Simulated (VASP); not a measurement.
Computed with PBE GGA with D4 dispersion, VASP's PBE PAW potentials (set 64) (plane waves; VASP 6.6.1).

The input files of a VASP run:

KPOINTS:
```
Automatic mesh
0
Gamma
13 13 13
0 0 0
```

POSCAR:
```
NbN
1
    0.0000000000     2.1950000000     2.1950000000
    2.1950000000     0.0000000000     2.1950000000
    2.1950000000     2.1950000000     0.0000000000
Nb N
1 1
Direct
  0.0000000000   0.0000000000   0.0000000000
  0.5000000000   0.5000000000   0.5000000000
```

### INCAR
```
LMAXMIX  =  4   # l cut-off of mixed one-centre charges
SIGMA  =  0.1
LASPH  =  T
PREC  =  Accurate
ISMEAR  =  1
NELM  =  100   # most electronic steps
GGA  =  PE   # PBE
ENCUT  =  520   # plane-wave cut-off (eV)
ALGO  =  Normal   # blocked Davidson
LREAL  =  F
EDIFF  =  1E-6   # SCF stop (eV)
SYSTEM  =  NbN
LWAVE  =  F
ISIF  =  3   # ions, shape and volume
NSW  =  60
IBRION  =  2
EDIFFG  =  -0.01
IVDW  =  13   # D4
LCHARG  =  F
```

POTCAR, in this order: Nb_sv N (PBE.64 set). Program: vasp_std.

What VASP printed:

### OUTCAR
```
 ion  position               nearest neighbor table
   1  0.000  0.000  0.000-   2 2.19   2 2.19   2 2.19   2 2.19   2 2.19   2 2.19
   2  0.500  0.500  0.500-   1 2.19   1 2.19   1 2.19   1 2.19   1 2.19   1 2.19
  LATTYP: Found a face centered cubic cell.
 ALAT       =     4.3900000000
 Subroutine PRICEL returns:
 Original cell was already a primitive cell.
 Subroutine GETGRP returns: Found 48 space group operations
The static configuration has the point symmetry O_h .
The dynamic configuration has the point symmetry O_h .
 Subroutine INISYM returns: Found 48 space group operations
 Subroutine IBZKPT returns following result:
 Found     84 irreducible k-points:

 Following reciprocal coordinates:
            Coordinates               Weight
  0.000000  0.000000  0.000000      1.000000
  0.076923  0.000000  0.000000      8.000000
  0.153846  0.000000  0.000000      8.000000
  0.230769  0.000000  0.000000      8.000000
  0.307692  0.000000  0.000000      8.000000
  0.384615  0.000000  0.000000      8.000000
  0.461538  0.000000  0.000000      8.000000
  0.076923  0.076923  0.000000      6.000000
  0.153846  0.076923  0.000000     24.000000
  0.230769  0.076923  0.000000     24.000000
  0.307692  0.076923  0.000000     24.000000
  0.384615  0.076923  0.000000     24.000000
  0.461538  0.076923  0.000000     24.000000
 -0.461538  0.076923  0.000000     24.000000
 -0.384615  0.076923  0.000000     24.000000
 -0.307692  0.076923  0.000000     24.000000
 -0.230769  0.076923  0.000000     24.000000
 -0.153846  0.076923  0.000000     24.000000
 -0.076923  0.076923  0.000000     12.000000
  0.153846  0.153846  0.000000      6.000000
  0.230769  0.153846  0.000000     24.000000
  0.307692  0.153846  0.000000     24.000000
  0.384615  0.153846  0.000000     24.000000
  0.461538  0.153846  0.000000     24.000000
...
```

### OSZICAR
```
       N       E                     dE             d eps       ncg     rms          rms(c)
DAV:   1     0.166740363200E+03    0.16674E+03   -0.10514E+04  2184   0.146E+03
DAV:   2    -0.142646138281E+02   -0.18100E+03   -0.17456E+03  2539   0.502E+02
DAV:   3    -0.234368352441E+02   -0.91722E+01   -0.86853E+01  3107   0.959E+01
DAV:   4    -0.239620832334E+02   -0.52525E+00   -0.52380E+00  3239   0.226E+01
DAV:   5    -0.239798794193E+02   -0.17796E-01   -0.17787E-01  3253   0.326E+00    0.129E+01
DAV:   6    -0.206835818542E+02    0.32963E+01   -0.15716E+01  3517   0.385E+01    0.459E+00
DAV:   7    -0.205475066711E+02    0.13608E+00   -0.81872E-01  3111   0.101E+01    0.277E+00
DAV:   8    -0.205361604426E+02    0.11346E-01   -0.17962E-01  2997   0.464E+00    0.854E-01
DAV:   9    -0.205324139636E+02    0.37465E-02   -0.35085E-02  3015   0.193E+00    0.457E-01
DAV:  10    -0.205326177320E+02   -0.20377E-03   -0.21504E-03  3239   0.598E-01    0.164E-01
DAV:  11    -0.205325034201E+02    0.11431E-03   -0.72796E-04  2791   0.273E-01    0.395E-02
DAV:  12    -0.205325016870E+02    0.17330E-05   -0.41151E-05  2946   0.780E-02    0.846E-03
DAV:  13    -0.205325019409E+02   -0.25386E-06   -0.24353E-06  2297   0.229E-02
   1 F= -.21275115E+02 E0= -.21275321E+02  d E =-.212751E+02
       N       E                     dE             d eps       ncg     rms          rms(c)
DAV:   1    -0.205311072129E+02    0.13945E-02   -0.13388E-01  2279   0.542E+00    0.497E-01
DAV:   2    -0.205279359301E+02    0.31713E-02   -0.93181E-03  2735   0.141E+00    0.186E-01
DAV:   3    -0.205272504757E+02    0.68545E-03   -0.38110E-03  3812   0.645E-01    0.786E-02
DAV:   4    -0.205273175072E+02   -0.67032E-04   -0.10139E-04  2881   0.103E-01    0.458E-02
DAV:   5    -0.205273897143E+02   -0.72207E-04   -0.15930E-04  3814   0.688E-02    0.145E-02
DAV:   6    -0.205273932298E+02   -0.35155E-05   -0.54719E-06  2624   0.328E-02    0.959E-03
DAV:   7    -0.205273952577E+02   -0.20279E-05   -0.17027E-06  2080   0.105E-02    0.139E-03
DAV:   8    -0.205273952222E+02    0.35491E-07   -0.32961E-07  1192   0.675E-03
   2 F= -.21274872E+02 E0= -.21275072E+02  d E =0.243507E-03
       N       E                     dE             d eps       ncg     rms          rms(c)
DAV:   1    -0.205328332820E+02   -0.54380E-02   -0.63685E-02  2279   0.374E+00    0.339E-01
DAV:   2    -0.205313431855E+02    0.14901E-02   -0.44903E-03  2735   0.975E-01    0.129E-01
DAV:   3    -0.205310137506E+02    0.32943E-03   -0.18028E-03  3847   0.445E-01    0.532E-02
DAV:   4    -0.205310384516E+02   -0.24701E-04   -0.49017E-05  2931   0.710E-02    0.314E-02
DAV:   5    -0.205310598600E+02   -0.21408E-04   -0.63483E-05  3830   0.425E-02    0.105E-02
DAV:   6    -0.205310609987E+02   -0.11387E-05   -0.32724E-06  2301   0.278E-02    0.679E-03
DAV:   7    -0.205310601842E+02    0.81452E-06   -0.17319E-06  2077   0.960E-03
   3 F= -.21275170E+02 E0= -.21275374E+02  d E =-.547578E-04
```

**OUTCAR**
```
------------------------ aborting loop because EDIFF is reached ----------------------------------------
  Edisp (eV):   -0.74411
  FORCE on cell =-STRESS in cart. coord.  units (eV):
  Direction    XX          YY          ZZ          XY          YZ          ZX
  --------------------------------------------------------------------------------------
  Total       0.00116     0.00116     0.00116     0.00000     0.00000    -0.00000
  in kB       0.08835     0.08835     0.08835     0.00000     0.00000    -0.00000
  external pressure =        0.09 kB  Pullay stress =        0.00 kB
  volume of cell :       21.12
      direct lattice vectors                 reciprocal lattice vectors
     0.000000000  2.193760414  2.193760414    -0.227919146  0.227919146  0.227919146
     2.193760414 -0.000000000  2.193760414     0.227919146 -0.227919146  0.227919146
     2.193760414  2.193760414 -0.000000000     0.227919146  0.227919146 -0.227919146
  FREE ENERGIE OF THE ION-ELECTRON SYSTEM (eV)
  ---------------------------------------------------
  free  energy   TOTEN  =       -21.2751701046 eV

  energy  without entropy=      -21.2757813280  energy(sigma->0) =      -21.27537385

 reached required accuracy - stopping structural energy minimisation
```
(Selected blocks of OUTCAR.)

CONTCAR:
```
NbN
   1.00000000000000
     0.0000000000000000    2.1937604143381129    2.1937604143381129
     2.1937604143381129   -0.0000000000000000    2.1937604143381129
     2.1937604143381129    2.1937604143381129   -0.0000000000000000
  Nb              N
     1     1
Direct
     0.0000000000000000    0.0000000000000000    0.0000000000000000
     0.5000000000000000    0.5000000000000000    0.5000000000000000
```

The compound is NbN in the rock salt structure, the cubic δ form, which competes with hexagonal ones. This run relaxes it. Symmetry was kept, so distortions that lower it aren't found. VASP warned that the highest band is occupied, so more bands are needed.
